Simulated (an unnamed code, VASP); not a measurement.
# Cross-check of SnS (honeycomb SnS bilayer, AA') between VASP and the unnamed code

One calculation is typed for both programs; each brings its own data sets and cutoff. How far apart do they land?

Method: plane waves, with VASP 6.6.1 beside it; single point at PBEsol with D3(BJ), in the unnamed code.

### 1. Set-up

The cell holds 4 atoms: 2 S and 2 Sn. Cell: a = 3.622 Å, b = 3.622 Å, c = 23.920 Å, α = 90.0°, β = 90.0°, γ = 120.0°. Vacuum lies along c.

### 2. The unnamed code: single point, PBEsol with D3(BJ)

The unnamed code runs on its default PAW (the set named soft_2) files.

A single point gives forces, pressure and levels at one fixed geometry, so differences don't come from the geometry; what else differs is listed under the comparison.

The input, input.yaml:

```yaml
crystal:
  lattice:
    - [3.6216703166, 0.0, 0.0]
    - [-1.8108351583, 3.1364584983, 0.0]
    - [0.0, 0.0, 23.92]
  atoms:
    - { symbol: S, position: [0.6666666667, 0.3333333333, 0.362315521] }
    - { symbol: S, position: [0.3333333333, 0.6666666667, 0.5750120978] }
    - { symbol: Sn, position: [0.3333333333, 0.6666666667, 0.4248299032] }
    - { symbol: Sn, position: [0.6666666667, 0.3333333333, 0.6378424778] }
hamiltonian:
  xc: pbesol
  pseudopotentials: { kind: paw }
  dispersion: d3bj
kpoints:
  mp_grid: { grid: [12, 12, 1] }
scf:
  occupations: { method: fermi_dirac, width: 0.05 }
  n_extra_bands: 5
efield:
  axis: 3
  dipole_correction: true
  ramp_width: 0.04
output:
  forces: true
  eigenvalues: true
```

Run with:

```bash
$ dft run input.yaml --threads 2 --pin off --max-ram 4608MiB --backend cpu --events-out ev --progress --plain --runs-dir out
```

Numbers of over 12 decimals in the logs are rounded to 6 here.

The program printed:

```text
scf.n_extra_bands = 5 over 20 filled bands (N_el = 40.0): the run solves 25 bands
Engine: dft, aarch64-unknown-linux-gnu
Pseudopotentials: kind: paw
Pseudopotential: S, paw, valence charge 6, recommended cutoff 420 eV (normal), S.paw
Pseudopotential: Sn, paw, valence charge 14, recommended cutoff 420 eV (normal), Sn.paw
Functional definition: PBEsol
  exchange = pbesol_x
  correlation = pbesol_c
Crystal: 4 atoms, lattice volume = 271.713 Å³
Basis set: ecut = 420 eV, 5239 PW (Γ), exchange–correlation on 50×50×320 points (8 copies of the dense FFT grid, shifted against one another)
Bands: 25, of which v1, the nominal top of the filled ones, is band 20 counted from 1 (19 counted from 0)
Symmetry: 6 space group operations
Space group: P3m1 (ITA 156), of the structure as read, at distance tolerance 6.5e-5 Å
k-points: 19 of 144 (time reversal used)
Non-local potential: S, projectors of the file, l = 0: 2, l = 1: 2, l = 2: 2
Non-local potential: Sn, projectors of the file, l = 0: 2, l = 1: 2, l = 2: 2, l = 3: 2
PAW form: soft (Blöchl's): semilocal exchange-correlation on the pseudo side does not see the compensation charge
PAW frozen core: S, regenerated for the run's functional, and the local potential with it (the file was generated under x = pbe(κ = 0.804, μ = 0.219515), c = pbe(β = 0.066725))
PAW frozen core: Sn, regenerated for the run's functional, and the local potential with it (the file was generated under x = pbe(κ = 0.804, μ = 0.219515), c = pbe(β = 0.066725))
PAW one-centre angular grid: S, 110 points (default); XC on 64 Gauss nodes
PAW one-centre angular grid: Sn, 590 points (default); XC on 64 Gauss nodes
Initial density: superposition of atomic densities (neutral atoms: chi_scale 0, normalization atom), corrected by the library's trained network
Initial wavefunctions: pseudopotential atomic-orbital guess
Functional: x = pbesol(κ = 0.804, μ = 0.123457), c = pbesol(β = 0.046)
SCF iter   1: F=—  HF=-13671.311776 eV  |F-HF|=—  |Δ(HF+E_count)|=         —  Δρ=3.95e-3  dr2=1.35e-1  ethr=1.77e-3  p=0.133 e·Å  D=8.89e-2 V/Å  ΔV_dip=-2.13 eV  dr2_dipole=2.24e-2  V_vac-E_F(+/−)=3.71/5.84 eV  ⟨swp⟩=9.4  Hψ=2909  notcnv=0
efield: sawtooth ramp at fractional position 0.9801 (placed from the atoms, in the widest stretch of the axis that holds none; the zero of the levels goes with the place), width 0.0400; the density the first Hamiltonian is built on has a dipole p = 0.133 e·Å; the dipole correction subtracts the counter field D = 8.89e-2 V/Å, which shifts the + side's vacuum level by -2.13 eV against the − side's; the planar-averaged density in the ramp window peaks in size at 8.3e-6 e/Å³
preconditioner: auto → none  [insulator: Δε(μ)=1.278 eV  Ē_g=16.329 eV  σ=0.050 eV  W_gap=1.00  n_scr=14 (ndim 8)  ℏωp=14.2 eV  f_vac=0.566  D(μ)=0.00/eV (n_scr^D=0)  ε∞_Penn≈1.8]
SCF iter   2: F=—  HF=-13671.403480 eV  |F-HF|=—  |Δ(HF+E_count)|=   9.17e-2  Δρ=5.73e-3  dr2=7.16e-1  ethr=3.39e-4  p=0.004 e·Å  D=2.56e-3 V/Å  ΔV_dip=-0.06 eV  dr2_dipole=2.94e-1  V_vac-E_F(+/−)=4.94/5.01 eV  ⟨swp⟩=3.8  Hψ=1119  notcnv=0  defer=7  recentre
SCF iter   3: F=—  HF=-13671.287828 eV  |F-HF|=—  |Δ(HF+E_count)|=   1.16e-1  Δρ=1.99e-3  dr2=3.13e-2  ethr=3.39e-4  p=0.129 e·Å  D=8.56e-2 V/Å  ΔV_dip=-2.05 eV  dr2_dipole=7.83e-3  V_vac-E_F(+/−)=3.84/5.89 eV  ⟨swp⟩=4.5  Hψ=1458  notcnv=0  defer=9
SCF iter   4: F=—  HF=-13671.282597 eV  |F-HF|=—  |Δ(HF+E_count)|=   5.23e-3  Δρ=5.29e-4  dr2=9.98e-4  ethr=7.82e-5  p=0.113 e·Å  D=7.50e-2 V/Å  ΔV_dip=-1.79 eV  dr2_dipole=1.61e-6  V_vac-E_F(+/−)=4.02/5.81 eV  ⟨swp⟩=2.1  Hψ=654  notcnv=0  defer=9
SCF iter   5: F=—  HF=-13671.283025 eV  |F-HF|=—  |Δ(HF+E_count)|=   4.27e-4  Δρ=3.56e-4  dr2=1.45e-3  ethr=2.50e-6  p=0.113 e·Å  D=7.49e-2 V/Å  ΔV_dip=-1.79 eV  dr2_dipole=2.78e-5  V_vac-E_F(+/−)=4.06/5.85 eV  ⟨swp⟩=2.9  Hψ=842  notcnv=0  defer=9
SCF iter   6: F=—  HF=-13671.282998 eV  |F-HF|=—  |Δ(HF+E_count)|=   2.72e-5  Δρ=1.85e-4  dr2=8.42e-5  ethr=2.50e-6  p=0.111 e·Å  D=7.39e-2 V/Å  ΔV_dip=-1.77 eV  dr2_dipole=2.48e-7  V_vac-E_F(+/−)=4.06/5.83 eV  ⟨swp⟩=2.0  Hψ=542  notcnv=0  defer=9
SCF iter   7: F=—  HF=-13671.283249 eV  |F-HF|=—  |Δ(HF+E_count)|=   2.51e-4  Δρ=3.37e-5  dr2=3.05e-6  ethr=2.10e-7  p=0.110 e·Å  D=7.30e-2 V/Å  ΔV_dip=-1.75 eV  dr2_dipole=1.48e-7  V_vac-E_F(+/−)=4.08/5.83 eV  ⟨swp⟩=2.2  Hψ=649  notcnv=0  defer=9
SCF iter   8: F=—  HF=-13671.283259 eV  |F-HF|=—  |Δ(HF+E_count)|=   1.01e-5  Δρ=9.18e-6  dr2=2.44e-7  ethr=7.62e-9  p=0.109 e·Å  D=7.29e-2 V/Å  ΔV_dip=-1.74 eV  dr2_dipole=2.79e-8  V_vac-E_F(+/−)=4.08/5.83 eV  ⟨swp⟩=2.4  Hψ=717  notcnv=0  defer=9
SCF iter   9: F=-13671.283259 eV  HF=-13671.283259 eV  |F-HF|=1.70e-8  |Δ(HF+E_count)|=   2.70e-7  Δρ=2.90e-6  dr2=2.55e-8  ethr=2.50e-10  p=0.109 e·Å  D=7.29e-2 V/Å  ΔV_dip=-1.74 eV  dr2_dipole=1.02e-9  V_vac-E_F(+/−)=4.08/5.83 eV  ⟨swp⟩=10.1  Hψ=2387  notcnv=0
SCF 1 converged in 9 iterations: F = -13671.283259 eV  dr2 = 2.55e-8
  greatest PAW one-centre occupation: 0.992 electrons in one spin orbital (limit 2), on the Sn atom at site 3 (counted from 0), in its partial waves of l = 2
SCF converged after 9 iterations
Free energy (F): -13671.283259 eV
Harris-Foulkes:  -13671.283259 eV  (|F-HF|=1.70e-8)
Internal energy: -13671.283258 eV  (E = F + TS)
E sigma→0 (E₀):  -13671.283259 eV
Entropy (-TS):   -0.000001 eV (-0.000 meV/atom)
Fermi energy:    -0.211271 eV
Dipole field:    D = 0.072911 V/Å  (p = 0.109481 e·Å, saw-weighted, corrected)
Work function:   Φ+ = 4.0837 eV   Φ− = 5.8277 eV
Levels:          The Fermi level and band energies are counted from a zero that moves with the ramp; work functions are not
--- Per-component energies (eV) ---
  E_band       = -548.435627
  E_kinetic    = 585.287807
  E_local      = -21771.736673  (includes V_loc(G=0)·N_el)
  E_nonlocal   = -3.158692
  E_hartree    = 10862.372065
  E_xc         = -950.138508
  E_vxc        = -367.329971  (∫ρ·V_xc dr)
  E_paw        = -9296.128536  (= ΣΔE_a)
  E_vpaw       = -715.378149  (= ΣTr[D̂ρ^β])
  E_aug_tail   = 0.000002  (compensation charges beyond the density's cutoff)
  E_efield     = 0.003991  (sawtooth field / dipole correction)
  E_vefield    = -0.860925  (∫n·V_field dr)
  E_ewald      = 6902.299412
  E_disp       = -0.777705  (pairwise vdW)
  E_core_change = 0.693578  (= ΣΔE_core)
  E_smearing   = -0.000001  (= −TS)
  E_closure    = 0.000000  (closes the sum)
  Σ components = -13671.283259   (vs F -13671.283259, Δ=0.00e0)
--- Forces (eV/Å), atoms counted from 1 ---
  atom   1  S     -0.00000000     0.00000000     0.06963036
  atom   2  S      0.00000000    -0.00000000     0.09805973
  atom   3  Sn     0.00000000    -0.00000000    -0.08689805
  atom   4  Sn     0.00000000     0.00000000    -0.08074722
  max |Σ_I F_I| component: 4.48e-5 eV/Å
--- Band table (eV; the first three rows and the last of 19) ---
  k-point 0: bands = [... 16 lower, -2.0698, -1.2904, -1.2904, -1.1664, 1.3145, 2.4090, 3.6211, 4.1195, ... 1 higher]
  k-point 1: bands = [... 16 lower, -2.1672, -1.7884, -1.3885, -1.0718, 1.6636, 2.7299, 3.6486, 3.8031, ... 1 higher]
  k-point 2: bands = [... 16 lower, -2.4144, -2.3540, -1.6373, -0.9597, 1.9575, 2.7881, 3.0867, 3.9958, ... 1 higher]
  k-point 18: bands = [... 16 lower, -4.0592, -3.1462, -2.1915, -1.3347, 0.3540, 1.2780, 2.2734, 2.9239, ... 1 higher]
```

The job ended after 7.8 s (2 threads of Arm Neoverse V1, shared host; peak memory 0.48 GiB; 15 s of CPU time).

### 3. VASP: single point, PBEsol with D3(BJ)

The same cell, functional, mesh and smearing now go to VASP, with its own data sets and cutoff.

Lines of VASP's logs that name or quote its potential files are left out.

The input, INCAR:

```
SYSTEM = SnS
PREC = Normal
ENCUT = 340
EDIFF = 1E-06
NELM = 120
ISMEAR = -1
SIGMA = 0.05
LREAL = .FALSE.
ALGO = Fast
GGA = PS
IVDW = 12
NBANDS = 24
LORBIT = 11
LWAVE = .FALSE.
LCHARG = .TRUE.
IDIPOL = 3
LDIPOL = .TRUE.
DIPOL = 0.5 0.5 0.5
LVHAR = .TRUE.
LVACPOTAV = .TRUE.
LELF = .TRUE.
NEDOS = 1500
```

The input, POSCAR:

```
SnS
1.0
    3.6216703166      0.0000000000      0.0000000000
   -1.8108351583      3.1364584983      0.0000000000
    0.0000000000      0.0000000000     23.9200000000
S Sn
2 2
Direct
    0.6666666667      0.3333333333      0.3623155210
    0.3333333333      0.6666666667      0.5750120978
    0.3333333333      0.6666666667      0.4248299032
    0.6666666667      0.3333333333      0.6378424778
```

The input, KPOINTS:

```
Automatic mesh
0
Gamma
12 12 1
0 0 0
```

Potentials, in the order of the species: S and Sn (PBE family, release 64).

Run with:

```bash
$ mpirun -np 2 vasp_std
```

The program printed:

```text
[banner, memory and clock lines left out]
running    2 mpi-ranks, on    1 nodes
 distrk:  each k-point on    2 cores,    1 groups
 distr:  one band on    1 cores,    2 groups

 POSCAR found type information on POSCAR S Sn
 POSCAR found :  2 types and       4 ions
|                                                                             |
|               ----> ADVICE to this user running VASP <----                  |
|                                                                             |
|     You enforced a specific xc type in the INCAR file but a different       |
|     [... a line on the potential file left out ...]
|     I HOPE YOU KNOW WHAT YOU ARE DOING!                                     |
|                                                                             |

 LDA part: xc-table for (Slater+PW92), standard interpolation
 POSCAR, INCAR and KPOINTS ok, starting setup
 FFT: planning ... GRIDC
 FFT: planning ... GRID_SOFT
 FFT: planning ... GRID
 WAVECAR not read
 entering main loop
       N       E                     dE             d eps       ncg     rms          rms(c)
DAV:   1     0.973225654229E+02    0.97323E+02   -0.50204E+03   912   0.429E+02
DAV:   2    -0.597753833377E+01   -0.10330E+03   -0.97879E+02  1296   0.104E+02
DAV:   3    -0.187657144268E+02   -0.12788E+02   -0.12602E+02  1168   0.398E+01
DAV:   4    -0.190993720991E+02   -0.33366E+00   -0.33343E+00  1184   0.795E+00
DAV:   5    -0.191078320386E+02   -0.84599E-02   -0.84597E-02  1296   0.126E+00    0.860E+00
RMM:   6    -0.184781319544E+02    0.62970E+00   -0.63486E-01  1123   0.240E+00    0.603E+00
RMM:   7    -0.184086219009E+02    0.69510E-01   -0.15439E-01  1021   0.136E+00    0.179E+00
RMM:   8    -0.183957569031E+02    0.12865E-01   -0.42114E-02  1239   0.852E-01    0.263E-01
RMM:   9    -0.183936239414E+02    0.21330E-02   -0.60218E-03  1197   0.383E-01    0.964E-02
RMM:  10    -0.183937645504E+02   -0.14061E-03   -0.15465E-03  1283   0.194E-01    0.981E-02
RMM:  11    -0.183937999764E+02   -0.35426E-04   -0.29547E-04  1331   0.821E-02    0.855E-02
RMM:  12    -0.183938616077E+02   -0.61631E-04   -0.15404E-04  1206   0.449E-02    0.175E-01
RMM:  13    -0.183938477453E+02    0.13862E-04   -0.32733E-05  1230   0.235E-02    0.644E-02
RMM:  14    -0.183938685923E+02   -0.20847E-04   -0.91917E-06  1246   0.130E-02    0.787E-03
RMM:  15    -0.183939438703E+02   -0.75278E-04   -0.25742E-05  1272   0.162E-02    0.867E-02
RMM:  16    -0.183939555399E+02   -0.11670E-04   -0.32116E-06  1145   0.598E-03    0.429E-02
RMM:  17    -0.183939706380E+02   -0.15098E-04   -0.41680E-06  1226   0.699E-03    0.160E-02
RMM:  18    -0.183939773099E+02   -0.66719E-05   -0.42910E-07  1059   0.246E-03    0.955E-03
RMM:  19    -0.183939895827E+02   -0.12273E-04   -0.65897E-07  1101   0.250E-03    0.154E-03
RMM:  20    -0.183939928870E+02   -0.33043E-05   -0.14648E-07   963   0.999E-04    0.729E-04
RMM:  21    -0.183939972271E+02   -0.43401E-05   -0.12695E-07  1000   0.109E-03    0.168E-03
RMM:  22    -0.183939990114E+02   -0.17843E-05   -0.20590E-08   814   0.617E-04    0.869E-04
RMM:  23    -0.183940002594E+02   -0.12480E-05   -0.14622E-08   813   0.640E-04    0.586E-04
RMM:  24    -0.183940010065E+02   -0.74708E-06   -0.15850E-08   804   0.574E-04
|                                                                             |
|           W    W    AA    RRRRR   N    N  II  N    N   GGGG   !!!           |
|           W    W   A  A   R    R  NN   N  II  NN   N  G    G  !!!           |
|           W    W  A    A  R    R  N N  N  II  N N  N  G       !!!           |
|           W WW W  AAAAAA  RRRRR   N  N N  II  N  N N  G  GGG   !            |
|           WW  WW  A    A  R   R   N   NN  II  N   NN  G    G                |
|           W    W  A    A  R    R  N    N  II  N    N   GGGG   !!!           |
|                                                                             |
|     Did not find any points to average over, which means that no vacuum     |
|     field-free region was found. Please increase the size of  your cell     |
|     in the dimension of the dipole correction to obtain accurate            |
|     workfunction values.                                                    |
|                                                                             |

   1 F= -.19171582E+02 E0= -.19171582E+02  d E =-.988210E-06
```

OUTCAR, selected parts (step 3):

```text
ion  position               nearest neighbor table
   1  0.667  0.333  0.362-   3 2.57   3 2.57   3 2.57
   2  0.333  0.667  0.575-   4 2.58   4 2.58   4 2.58
   3  0.333  0.667  0.425-   1 2.57   1 2.57   1 2.57
   4  0.667  0.333  0.638-   2 2.58   2 2.58   2 2.58

  LATTYP: Found a hexagonal cell.
 ALAT       =     3.6216703166
 C/A-ratio  =     6.6046873152

 Subroutine GETGRP returns: Found  6 space group operations
 (whereof  6 operations were pure point group operations)

The static configuration has the point symmetry C_3v.

 Found     19 irreducible k-points:

   k-points           NKPTS =     19   k-points in BZ     NKDIM =     19   number of bands    NBANDS=     24

   dimension x,y,z NGX =    16 NGY =   16 NGZ =  108
   dimension x,y,z NGXF=    32 NGYF=   32 NGZF=  216

   ENCUT  =  340.0 eV  24.99 Ry    5.00 a.u.   5.45  5.45 35.96*2*pi/ulx,y,z

   NELECT =      20.0000    total number of electrons

 k-points in reciprocal lattice and weights: Automatic mesh
   0.00000000  0.00000000  0.00000000       0.007
   0.08333333  0.00000000  0.00000000       0.042
   0.16666667  0.00000000  0.00000000       0.042
   0.25000000  0.00000000  0.00000000       0.042
   0.33333333  0.00000000  0.00000000       0.042
   0.41666667  0.00000000  0.00000000       0.042
   0.50000000  0.00000000  0.00000000       0.021
   0.08333333  0.08333333  0.00000000       0.042
   0.16666667  0.08333333  0.00000000       0.083
[...]
0.33333333  0.25000000  0.00000000       0.083
   0.33333333  0.33333333  0.00000000       0.014

 dipolmoment           0.000000      0.000000     -0.105274 electrons x Angstroem

 average (electrostatic) potential at core
       1 -92.7532       2 -93.5178       3 -50.1423       4 -50.8603

 E-fermi :  -1.4749

 k-point     1 :       0.0000    0.0000    0.0000
  band No.  band energies     occupation
    ...
      6      -3.3596      2.00000
      7      -3.3596      2.00000
      8      -2.6085      2.00000
      9      -2.6085      2.00000
     10      -2.4386      2.00000
     11       0.0331      0.00000
     12       1.0991      0.00000
     13       2.3844      0.00000
     14       2.8776      0.00000
     15       2.8776      0.00000
    ...

 k-point     2 :       0.0833    0.0000    0.0000
  band No.  band energies     occupation
    ...
      6      -3.6705      2.00000
      7      -3.4572      2.00000
      8      -3.1071      2.00000
      9      -2.7068      2.00000
     10      -2.3449      2.00000
     11       0.3845      0.00000
     12       1.4216      0.00000
     13       2.4043      0.00000
     14       2.5636      0.00000
     15       2.9324      0.00000
    ...

 k-point     3 :       0.1667    0.0000    0.0000
  band No.  band energies     occupation
    ...
      6      -4.0400      2.00000
      7      -3.7048      2.00000
      8      -3.6090      2.00000
      9      -2.9559      2.00000
     10      -2.2295      2.00000
     11       0.6847      0.00000
     12       1.5010      0.00000
     13       1.8254      0.00000
     14       2.7152      0.00000
     15       2.9313      0.00000
    ...

 Edisp (eV)   -0.77758

  Total      -0.00837    -0.00837     0.05869     0.00000     0.00000     0.00000
  in kB      -0.04935    -0.04935     0.34608     0.00000     0.00000     0.00000
  external pressure =        0.08 kB  Pullay stress =        0.00 kB

  energy-cutoff  :      340.00
  volume of cell :      271.71
      direct lattice vectors                 reciprocal lattice vectors
     3.621670317  0.000000000  0.000000000     0.276115690  0.159415468  0.000000000
    -1.810835158  3.136458498  0.000000000     0.000000000  0.318830936  0.000000000
     0.000000000  0.000000000 23.920000000     0.000000000  0.000000000  0.041806020

 POSITION                                       TOTAL-FORCE (eV/Angst)
 -----------------------------------------------------------------------------------
      1.81084      1.04549      8.66659        -0.000000      0.000000     -0.014662
     -0.00000      2.09097     13.75429        -0.000000      0.000000      0.012321
     -0.00000      2.09097     10.16193         0.000000      0.000000     -0.001017
      1.81084      1.04549     15.25719         0.000000      0.000000      0.003359
 -----------------------------------------------------------------------------------
    total drift:                                0.000010      0.000018     -0.002530

  FREE ENERGIE OF THE ION-ELECTRON SYSTEM (eV)
  ---------------------------------------------------
  free  energy   TOTEN  =       -19.1715822053 eV

  energy  without entropy=      -19.1715812171  energy(sigma->0) =      -19.17158171

 vacuum level on the upper side and lower side of the slab         2.634         4.311

 total charge
# of ion       s       p       d       tot
------------------------------------------
    1        1.360   2.308   0.000   3.668
    2        1.364   2.301   0.000   3.666
    3        1.526   1.334   0.166   3.026
    4        1.527   1.332   0.163   3.022
--------------------------------------------------
tot          5.778   7.275   0.328  13.381

[... 3 further parts left out ...]
```

The data set Sn keeps the semicore shell frozen, which is cheaper and a little less accurate.

### 4. Differences

Known differences besides the PAW data sets themselves: the data sets hold 40 valence electrons in the unnamed code (default PAW (the set named soft_2) files) and 20 in VASP; the cutoff is 420 eV in the unnamed code and 340 eV in VASP (PREC = Normal); the unnamed code makes its cores anew for this functional, VASP keeps those of its PBE data sets; VASP leaves aspherical gradient terms in its spheres out (LASPH is not set), the unnamed code keeps them. Total energies have different zeros and are not compared.

The two programs side by side:

| quantity | unnamed code | VASP | difference |
| --- | --- | --- | --- |
| gap on the k mesh (eV) | 1.216 | 1.220 | -0.004 |

At this near-relaxed geometry the largest component of a force difference is 86 meV/Å.

### 5. Looking for the cause

The difference is large enough to ask for its cause, so further runs change the set-up of one program at a time, as the table lists.

| run | r.m.s. force difference (meV/Å) |
| --- | --- |
| as above | 49 |
| cores kept as stored, as VASP does, whose cores stay as stored | 47 |
| unnamed code's larger PAW set (cutoff 770 eV) | 50 |
| norm-conserving potentials (cutoff 980 eV) | 42 |

Wall times of the further runs, in the table's order: the unnamed code 7.7 s, the unnamed code 30 s and the unnamed code 38 s, on 2 threads of Arm Neoverse V1, shared host.

### 6. Results

| Quantity | Value |
| --- | --- |
| r.m.s. force difference (single point, PBEsol with D3(BJ)) | 49 meV/Å |

**Reading.** The r.m.s. force difference is 49 meV/Å (single point, PBEsol with D3(BJ)), beyond the 12 meV/Å picked in this series as the mark of a large difference. For single point, PBEsol with D3(BJ): no further run halves the r.m.s. force difference; only the unnamed code's side was varied, and the unnamed code's runs with other potentials lie closer to each other than to VASP, which for this quantity points to VASP's side; this was not tested here. Differences of this kind measure data sets and numerical settings, not the functional's error against experiment.

[Lines on the potential files, build, host, timing and source positions are cut from VASP's logs without a mark.]

[Logs are printed without paths, hosts, clocks, repeated set-up lines and the standing remarks that a program may print on its own settings, such as how far it seeks lower states.]

[Hosts, paths, dates, database ids (printed as entryN), source tags and the programs' standing remarks are cut or masked in the printed files.]
